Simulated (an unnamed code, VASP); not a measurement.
# WS2: VASP beside the unnamed code, part 2 of 3

Wanted: the spread between two codes on one cell, functional and k mesh. The cell is taken from a series of runs on this material, whose earlier steps may have relaxed, scaled, displaced or heated it; both programs get it as it stands.

VASP 6.6.1 and the unnamed code.

So far: The structure; VASP: zone-centre phonons, PBEsol, pair 1.

### Step 3. The unnamed code: zone-centre phonons, PBEsol, pair 1

Level of this step: the unnamed code beside VASP: Kohn-Sham DFT, plane waves, PBEsol (unnamed code).

The unnamed code runs on its PAW soft_1 files.

The same cell, functional and mesh now go to the unnamed code, which takes its cutoff from its data sets.

input.yaml

```yaml
crystal:
  lattice:
    - [3.051471304, 0.0, 0.0]
    - [-1.525735652, 2.6426516682, 0.0]
    - [0.0, 0.0, 30.0]
  atoms:
    - { symbol: W, position: [0.3333333333, 0.6666666667, 0.3333333333] }
    - { symbol: S, position: [0.6666666667, 0.3333333333, 0.3867564851] }
    - { symbol: S, position: [0.6666666667, 0.3333333333, 0.2799101816] }
  periodic: [true, true, false]
kpoints:
  mp_grid: { grid: [12, 12, 1] }
hamiltonian:
  xc: pbesol
  pseudopotentials: { kind: paw, paw: { folder: soft_1 }, xc_functional: pbe }
scf:
  occupations: { method: fixed }
output:
  eigenvalues: true
phonons:
  method: dfpt
```

The run is started by

```
> dft run input.yaml --threads 4 --pin off --max-ram 16384MiB --backend cpu --events-out ev --progress --plain --runs-dir out
```

Numbers of over 12 decimals in the logs are rounded to 6 here.

The log of the run:

```text
Engine: dft, aarch64-unknown-linux-gnu
Pseudopotentials: kind: paw
Pseudopotential: W, paw, valence charge 14, recommended cutoff 420 eV (normal), soft_1/W.paw
Pseudopotential: S, paw, valence charge 6, recommended cutoff 420 eV (normal), soft_1/S.paw
Functional definition: PBEsol
  exchange = pbesol_x
  correlation = pbesol_c
Crystal: 3 atoms, lattice volume = 241.919 Å³
Basis set: ecut = 420 eV, 4709 PW (Γ), exchange–correlation on 48×48×432 points (8 copies of the dense FFT grid, shifted against one another)
Bands: 17, of which v1, the nominal top of the filled ones, is band 13 counted from 1 (12 counted from 0)
Symmetry: 12 space group operations
k-points: 43 of 144 (irreducible under 2 space group operations, time reversal used)
Non-local potential: W, projectors of the file, l = 0: 3, l = 1: 2, l = 2: 2, l = 3: 1
Non-local potential: S, projectors of the file, l = 0: 2, l = 1: 2, l = 2: 1
PAW form: soft (Blöchl's): semilocal exchange-correlation on the pseudo side does not see the compensation charge
PAW frozen core: W, regenerated for the run's functional, and the local potential with it (the file was generated under x = pbe(κ = 0.804, μ = 0.219515), c = pbe(β = 0.066725))
PAW frozen core: S, regenerated for the run's functional, and the local potential with it (the file was generated under x = pbe(κ = 0.804, μ = 0.219515), c = pbe(β = 0.066725))
PAW one-centre angular grid: W, 590 points (default); XC on 64 Gauss nodes
PAW one-centre angular grid: S, 110 points (default); XC on 64 Gauss nodes
Initial density: superposition of atomic densities (neutral atoms: chi_scale 0, normalization atom)
Initial wavefunctions: pseudopotential atomic-orbital guess
Functional: x = pbesol(κ = 0.804, μ = 0.123457), c = pbesol(β = 0.046)
SCF iter   1: F=—  HF=-12030.450729 eV  |F-HF|=—  |Δ(HF+E_count)|=         —  Δρ=2.04e-2  dr2=1.42e0  ethr=3.10e-3  ⟨swp⟩=7.5  Hψ=5385  notcnv=0  defer=73
preconditioner: auto → none  [insulator: Δε(μ)=2.006 eV  Ē_g=9.331 eV  n_scr=16 (ndim 8)  ℏωp=10.1 eV  f_vac=0.757  ε∞_Penn≈2.2]
SCF iter   2: F=—  HF=-12030.075541 eV  |F-HF|=—  |Δ(HF+E_count)|=   3.75e-1  Δρ=1.00e-2  dr2=5.77e-1  ethr=3.10e-3  ⟨swp⟩=5.0  Hψ=2499  notcnv=0  defer=69
SCF iter   3: F=—  HF=-12030.094780 eV  |F-HF|=—  |Δ(HF+E_count)|=   1.92e-2  Δρ=9.49e-3  dr2=7.52e-1  ethr=2.22e-3  ⟨swp⟩=5.4  Hψ=1835  notcnv=0  defer=75
SCF iter   4: F=—  HF=-12029.973891 eV  |F-HF|=—  |Δ(HF+E_count)|=   1.21e-1  Δρ=3.63e-3  dr2=2.59e-2  ethr=2.22e-3  ⟨swp⟩=3.2  Hψ=1401  notcnv=0  defer=79
SCF iter   5: F=—  HF=-12029.975734 eV  |F-HF|=—  |Δ(HF+E_count)|=   1.84e-3  Δρ=8.58e-4  dr2=7.14e-3  ethr=9.96e-5  ⟨swp⟩=4.1  Hψ=1786  notcnv=0  defer=86
SCF iter   6: F=—  HF=-12029.974677 eV  |F-HF|=—  |Δ(HF+E_count)|=   1.06e-3  Δρ=2.74e-4  dr2=5.99e-4  ethr=2.75e-5  ⟨swp⟩=3.5  Hψ=1393  notcnv=0  defer=86
SCF iter   7: F=—  HF=-12029.974597 eV  |F-HF|=—  |Δ(HF+E_count)|=   8.00e-5  Δρ=5.19e-5  dr2=2.24e-5  ethr=2.30e-6  ⟨swp⟩=3.5  Hψ=1613  notcnv=0  defer=86
SCF iter   8: F=—  HF=-12029.974593 eV  |F-HF|=—  |Δ(HF+E_count)|=   3.40e-6  Δρ=2.20e-5  dr2=1.31e-6  ethr=8.63e-8  ⟨swp⟩=3.7  Hψ=1658  notcnv=0  defer=86
SCF iter   9: F=—  HF=-12029.974673 eV  |F-HF|=—  |Δ(HF+E_count)|=   7.96e-5  Δρ=4.08e-6  dr2=1.13e-7  ethr=5.05e-9  ⟨swp⟩=3.6  Hψ=1654  notcnv=0  defer=86
SCF iter  10: F=—  HF=-12029.974673 eV  |F-HF|=—  |Δ(HF+E_count)|=   1.23e-8  Δρ=1.43e-6  dr2=1.03e-8  ethr=4.36e-10  ⟨swp⟩=3.2  Hψ=1539  notcnv=0  defer=86
SCF iter  11: F=—  HF=-12029.974673 eV  |F-HF|=—  |Δ(HF+E_count)|=   1.63e-9  Δρ=3.02e-7  dr2=2.55e-10  ethr=3.97e-11  ⟨swp⟩=3.6  Hψ=1618  notcnv=0  defer=86
SCF iter  12: F=-12029.974673 eV  HF=-12029.974673 eV  |F-HF|=2.36e-11  |Δ(HF+E_count)|=  6.55e-11  Δρ=1.17e-7  dr2=8.97e-11  ethr=1.00e-12  ⟨swp⟩=22.5  Hψ=9732  notcnv=0
SCF 1 converged in 12 iterations: F = -12029.974673 eV  dr2 = 8.97e-11
  greatest PAW one-centre occupation: 0.999 electrons in one spin orbital (limit 2), on the W atom at site 0 (counted from 0), in its partial waves of l = 0
DFPT response loops at Γ: preconditioner auto → none (the input reference at scf.mixing.eps_inf says where Resta's filter doesn't serve); β = 0.50; Broyden in place of MSR1
SCF converged after 12 iterations
Free energy (F): -12029.974673 eV
Harris-Foulkes:  -12029.974673 eV  (|F-HF|=2.36e-11)
Internal energy: -12029.974673 eV  (E = F + TS)
E sigma→0 (E₀):  -12029.974673 eV
Fermi energy:    -5.619065 eV
--- Per-component energies (eV) ---
  E_band       = -621.254382
  E_kinetic    = 638.620973
  E_local      = -47373.900010  (includes V_loc(G=0)·N_el)
  E_nonlocal   = 47.007805
  E_hartree    = 23325.045692
  E_xc         = -444.160961
  E_vxc        = -399.189928  (∫ρ·V_xc dr)
  E_paw        = -9635.976256  (= ΣΔE_a)
  E_vpaw       = -183.883856  (= ΣTr[D̂ρ^β])
  E_aug_tail   = 0.000151  (compensation charges beyond the density's cutoff)
  E_ewald      = 21413.042176
  E_core_change = 0.345757  (= ΣΔE_core)
  E_smearing   = -0.000000  (= −TS)
  E_closure    = -0.000000  (closes the sum)
  Σ components = -12029.974673   (vs F -12029.974673, Δ=0.00e0)
--- Band table (eV; the first three rows and the last of 43) ---
  k-point 0: bands = [... 9 lower, -8.1880, -6.8871, -6.8871, -6.1879, -2.3703, -2.3703, -2.3079, -2.3079]
  k-point 1: bands = [... 9 lower, -8.1183, -7.1022, -6.8701, -6.1958, -2.7045, -2.4985, -2.4304, -2.1357]
  k-point 2: bands = [... 9 lower, -7.7474, -7.5949, -7.0575, -6.3340, -3.3356, -2.6827, -2.5221, -1.6231]
  k-point 42: bands = [... 9 lower, -9.4811, -9.0958, -7.7219, -6.2206, -3.1400, -2.2958, -1.5976, -0.0971]
--- Phonons (Γ-DFPT): 4 representative perturbations + reference, on 43 of 144 k-points (Σ response iterations 18) ---
  k mesh reduced under 2 symmetry operations, with k and −k counted as one. Each operation leaves every solved perturbation unchanged. A smaller set is not used because it would not reduce the number of displacements times k-points to solve
  ASR residual: 2.317e-4 → 0.000e0 eV/Å²; symmetrization residual: 8.599e-6 eV/Å²
  ASR residual per site (eV/Å²): 2.32e-4 1.84e-4 1.84e-4
  Γ frequencies (cm⁻¹): 0.00 0.00 0.00 300.59 300.59 364.41 364.41 421.16 450.52
  non-analytic LO–TO correction: not included (Born effective charges unavailable; polar crystals: no LO–TO splitting at Γ)
```

It took 28 s on 4 threads of Arm Neoverse V2, shared host; peak memory 0.98 GiB.

### Step 4. Comparison

Known differences besides the potentials themselves: fixed occupations in the unnamed code, narrow Gaussian smearing in VASP; the unnamed code cuts the interaction across the vacuum, VASP repeats the sheet without a dipole correction; the data sets hold 26 valence electrons in the unnamed code (on its PAW soft_1 files) and 18 in VASP; the cutoff is 420 eV in the unnamed code and 600 eV in VASP; the unnamed code makes its cores anew for this functional, VASP keeps those of its PBE data sets. Total energies have different zeros and are not compared.

Compared:

```csv
quantity,unnamed code,VASP,difference
optical mode 1 to 2 (cm⁻¹),300.6,303.1,-0.84 %
optical mode 3 to 4 (cm⁻¹),364.4,367.0,-0.70 %
optical mode 5 (cm⁻¹),421.2,426.4,-1.22 %
optical mode 6 (cm⁻¹),450.5,453.6,-0.68 %
```

Modes are paired by rising frequency, not by their patterns, so a pair may set unlike modes beside each other; they are those without the splitting of longitudinal modes. Where the cell holds vacuum, a pressure given here is an average over it and none of the material.

### Step 5. VASP: zone-centre phonons, PBEsol, pair 2

Second derivatives magnify differences that forces hide, and they need a tight electronic threshold.

INCAR

```
SYSTEM = WS2
PREC = Accurate
ENCUT = 600
EDIFF = 1E-08
NELM = 120
ISMEAR = 0
SIGMA = 0.01
LREAL = .FALSE.
ALGO = Normal
GGA = PS
NBANDS = 15
LASPH = .TRUE.
LORBIT = 11
LWAVE = .FALSE.
LCHARG = .FALSE.
ISIF = 2
IBRION = 8
GGA_COMPAT = .FALSE.
EFERMI = MIDGAP
NELMDL = -8
KPAR = 2
```

POSCAR

```
WS2
1.0
    3.0829297710      0.0000000000      0.0000000000
   -1.5414648855      2.6698954998      0.0000000000
    0.0000000000      0.0000000000     30.0000000000
W S
1 2
Direct
    0.3333333333      0.6666666667      0.3333333333
    0.6666666666      0.3333333334      0.3863492866
    0.6666666666      0.3333333334      0.2803173800
```

KPOINTS

```
Automatic mesh
0
Gamma
12 12 1
0 0 0
```

PAW data sets: W and S (PBE family, release 64).

The run is started by

```
> mpirun -np 2 vasp_std
```

The log of the run:

```text
[banner, memory and clock lines left out]
running    2 mpi-ranks, on    1 nodes
[...]
[... a notice as in an earlier step ...]

 LDA part: xc-table for (Slater+PW92), standard interpolation
 POSCAR, INCAR and KPOINTS ok, starting setup
[...]
entering main loop
       N       E                     dE             d eps       ncg     rms          rms(c)
DAV:   1     0.149691653963E+03    0.14969E+03   -0.61855E+03   570   0.952E+02
DAV:   2    -0.677037752482E+01   -0.15646E+03   -0.14486E+03   927   0.170E+02
DAV:   3    -0.260967206139E+02   -0.19326E+02   -0.19097E+02   795   0.760E+01
DAV:   4    -0.265427823026E+02   -0.44606E+00   -0.44371E+00   774   0.139E+01
[...]
DAV:  28    -0.252725670942E+02   -0.35515E-07    0.60199E-10   607   0.544E-05    0.279E-05
DAV:  29    -0.252725671268E+02   -0.32510E-07    0.59854E-10   488   0.432E-05    0.798E-06
DAV:  30    -0.252725671341E+02   -0.73082E-08    0.68839E-10   593   0.249E-05
   1 F= -.25272567E+02 E0= -.25272567E+02  d E =0.000000E+00
[...]
RMM:  10    -0.908381673336E-01    0.29103E-07    0.69510E-09  4236   0.476E-05    0.544E-06
RMM:  11    -0.908381904176E-01   -0.23084E-07   -0.99967E-09  4288   0.298E-05    0.277E-06
RMM:  12    -0.908381905231E-01   -0.10556E-09    0.94898E-09  4081   0.263E-05    0.765E-07
 first order change of Fermi-energy   0.77799E-04
 force on displaced ion       2 direction 1 : -11.164   0.000   0.000
 Linear response progress:
  Degree of freedom:   4/  4
       N       E                     dE             d eps       ncg     rms          rms(c)
RMM:   1    -0.165596681176E+00   -0.16560E+00    0.18163E-02  1327   0.218E+00
RMM:   2    -0.161885612299E+00    0.37111E-02   -0.33729E-03   934   0.442E-01    0.386E-01
RMM:   3    -0.161799837220E+00    0.85775E-04   -0.47492E-04   972   0.133E-01    0.280E-01
RMM:   4    -0.161984043998E+00   -0.18421E-03   -0.32350E-04   965   0.872E-02    0.511E-02
[...]
RMM:  17    -0.161958467339E+00    0.20692E-07   -0.10568E-07  1115   0.450E-05    0.581E-06
RMM:  18    -0.161958494289E+00   -0.26950E-07   -0.65495E-08  1126   0.368E-05    0.230E-06
RMM:  19    -0.161958496429E+00   -0.21393E-08   -0.61329E-08  1018   0.254E-05    0.167E-06
 first order change of Fermi-energy  -0.40371E+00
 force on displaced ion       2 direction 3 :  -0.000   0.000 -19.444
 Linear response finished
```

Parts of OUTCAR (step 5):

```text
  Total        1.9556220      1.9556220     -0.0375431      0.0000000      0.0000000      0.0000000
  in kB       12.6886774     12.6886774     -0.2435913      0.0000000      0.0000000      0.0000000
  external PRESSURE =       8.3779212 kB  Pullay stress =       0.0000000 kB

 POSITION                                       TOTAL-FORCE (eV/Angst)
 -----------------------------------------------------------------------------------
     -0.00000      1.77993     10.00000         0.000000     -0.000000      0.000000
      1.54146      0.88997     11.59048        -0.000000      0.000000     -0.009370
      1.54146      0.88997      8.40952        -0.000000      0.000000      0.009370
 -----------------------------------------------------------------------------------
    total drift:                                0.000000     -0.000000      0.000000

[... 1 part as in an earlier step ...]

[... 1 further part left out ...]
```

### Step 6. The unnamed code: zone-centre phonons, PBEsol, pair 2

The same cell, functional and mesh now go to the unnamed code, which takes its cutoff from its data sets.

The cell is taken from a series of runs on this material, whose earlier steps may have relaxed, scaled, displaced or heated it; both programs get it as it stands.

input.yaml, the sections that differ from step 3:

```yaml
crystal:
  lattice:
    - [3.082929771, 0.0, 0.0]
    - [-1.5414648855, 2.6698954998, 0.0]
    - [0.0, 0.0, 30.0]
  atoms:
    - { symbol: W, position: [0.3333333333, 0.6666666667, 0.3333333333] }
    - { symbol: S, position: [0.6666666667, 0.3333333333, 0.3863492866] }
    - { symbol: S, position: [0.6666666667, 0.3333333333, 0.28031738] }
  periodic: [true, true, false]
# kpoints, hamiltonian, scf, output, phonons: as in step 3
```

The run is started by

```
> dft run input.yaml --threads 4 --pin off --max-ram 16384MiB --backend cpu --events-out ev --progress --plain --runs-dir out
```

The log of the run:

```text
[...]
Crystal: 3 atoms, lattice volume = 246.933 Å³
Basis set: ecut = 420 eV, 4805 PW (Γ), exchange–correlation on 48×48×432 points (8 copies of the dense FFT grid, shifted against one another)
Bands: 17, of which v1, the nominal top of the filled ones, is band 13 counted from 1 (12 counted from 0)
Symmetry: 12 space group operations
k-points: 43 of 144 (irreducible under 2 space group operations, time reversal used)
[...]
k-point 2: bands = [... 9 lower, -7.8854, -7.7175, -7.0895, -6.2691, -3.3386, -2.7644, -2.6359, -1.7579]
  k-point 42: bands = [... 9 lower, -9.4371, -9.1027, -7.7018, -6.2613, -3.1639, -2.2911, -1.8360, -0.2190]
[...]
ASR residual: 1.738e-4 → 0.000e0 eV/Å²; symmetrization residual: 5.379e-6 eV/Å²
  ASR residual per site (eV/Å²): 1.74e-4 8.21e-5 8.21e-5
  Γ frequencies (cm⁻¹): 0.00 0.00 0.00 299.23 299.23 362.01 362.01 419.49 446.65
[...]
[key lines of the parts left out:]
SCF converged after 11 iterations
Free energy (F): -12030.028516 eV
Fermi energy:    -5.654926 eV
```

Wall time 28 s (4 threads of Arm Neoverse V2, shared host); peak memory 0.99 GiB.

### Step 7. Comparison

What differs besides the data sets and the points named for the pairs above, as far as they apply: the data sets hold 26 valence electrons in the unnamed code (on its PAW soft_1 files) and 18 in VASP. Total energies have different zeros and are not compared.

Compared:

| quantity | unnamed code | VASP | difference |
| --- | --- | --- | --- |
| optical mode 1 to 2 (cm⁻¹) | 299.2 | 301.5 | -0.74 % |
| optical mode 3 to 4 (cm⁻¹) | 362.0 | 364.4 | -0.67 % |
| optical mode 5 (cm⁻¹) | 419.5 | 424.4 | -1.16 % |
| optical mode 6 (cm⁻¹) | 446.6 | 449.3 | -0.59 % |

Modes are paired by rising frequency, not by their patterns, so a pair may set unlike modes beside each other; they are those without the splitting of longitudinal modes. Where the cell holds vacuum, a pressure given here is an average over it and none of the material.

[end of part 2 of 3]

[Lines on the potential files, build, host, timing and source positions are cut from VASP's logs without a mark.]

[Logs are printed without paths, hosts, clocks, repeated set-up lines and the standing remarks that a program may print on its own settings, such as how far it seeks lower states.]

[Hosts, paths, dates, database ids (printed as entryN), source tags and the programs' standing remarks are cut or masked in the printed files.]

[VASP runs that did not converge can be left out without a line of their own.]
